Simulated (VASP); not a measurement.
VASP runs on TaS2 (space group P-3m1) share one base input (PBE GGA, plane waves, VASP's PBE PAW potentials (set 64)) and change the settings named in each case.

INCAR:
```
SYSTEM = TaS2
PREC = Accurate
ENCUT = 300
EDIFF = 1E-6
NELM = 100
ALGO = Normal
LREAL = .FALSE.
LASPH = .TRUE.
ISMEAR = -1
SIGMA = 0.136
GGA = PE
LMAXMIX = 6
LWAVE = .FALSE.
LCHARG = .FALSE.
ISIF = 2
```

### POSCAR
```
TaS2
1
    3.3544440000     0.0000000000     0.0000000000
   -1.6772220000     2.9050340000     0.0000000000
    0.0000000000     0.0000000000     6.1161690000
Ta S
1 2
Direct
  0.0000000000   0.0000000000   0.0000000000
  0.6666670000   0.3333330000   0.7542800000
  0.3333330000   0.6666670000   0.2457200000
```

### KPOINTS
```
Automatic mesh
0
Gamma
9 9 5
0 0 0
```

POTCAR, in this order: Ta_pv S (PBE.64 set). Program: vasp_std.

| change | E(σ→0) (eV/atom) | pressure (GPa) | −TS (eV) |
|---|---|---|---|
| base run | -7.7014 | 4.35 | -0.0856 |
| GGA = PS | -8.1804 | 0.12 | -0.0859 |
| GGA_COMPAT = .FALSE., LNONCOLLINEAR = .TRUE., LSORBIT = .TRUE., MAGMOM = 0.0 0.0 0.0 0.0 0.0 0.0 0.0 0.0 0.0, program vasp_ncl | -7.9246 | 4.44 | -0.0870 |
| KPOINTS 3×3×2 Γ-centred mesh | -7.6721 | 4.93 | -0.1169 |
| LDAU = .TRUE., LDAUJ = 0 0, LDAUL = 2 -1, LDAUTYPE = 2, LDAUU = 7.0 0 | -5.7150 | 11.52 | -0.0738 |
 Energies of different potentials or functionals have different zeros.

The structure comes from a computed database's TaS2 entry; how it stands against other phases isn't given here. The cell was not relaxed at this level, its lattice was scaled by up to 2.5 %. The electron count is odd and the run is not spin-polarised, which forces a metal.
